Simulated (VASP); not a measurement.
VASP runs on Er (hcp) share one base input (PBE GGA, plane waves, VASP's PBE PAW potentials (set 64)) and change the settings named in each case.

**KPOINTS**
```
Automatic mesh
0
Gamma
11 11 6
0 0 0
```

### POSCAR
```
Er
1
    1.8269790000    -2.9919760000     0.0000000000
    1.8269790000     2.9919760000     0.0000000000
    0.0000000000     0.0000000000     5.7253630000
Er
2
Direct
  0.3333330000   0.6666670000   0.2500000000
  0.6931530000   0.3598190000   0.7500000000
```

**INCAR**
```
# general
SYSTEM   =  Er
PREC     =  Accurate
ENCUT    =  400
LREAL    =  .FALSE.
LASPH    =  .TRUE.

# electronic loop
EDIFF    =  1E-6
NELM     =  100
ALGO     =  Normal
LMAXMIX  =  6

# smearing
ISMEAR   =  1
SIGMA    =  0.1

# functional
GGA      =  PE

# ions
ISIF     =  2

# output
LWAVE    =  .FALSE.
LCHARG   =  .FALSE.
```

POTCAR, in this order: Er_3 (PBE.64 set). Program: vasp_std.

```
change          irreducible k-points
--------------  --------------------
base run                         244
ISYM = -1                        726
ISYM = 0                         364
ISYM = 1                         244
SYMPREC = 1E-3                   244
```
 The 4f electrons are frozen in the core of the lanthanide potential, so the 4f levels and their magnetism are missing.

Left out are runs that ran out of time, are held back, or changed the cell or the kind of run, fixed moments of cells without a moment, rows past the twelfth, gaps on odd meshes, pressures of charged cells and columns that move by less than the noise.

The compound is Er in the hcp structure. The cell was not relaxed at this level, it is distorted from the ideal structure.
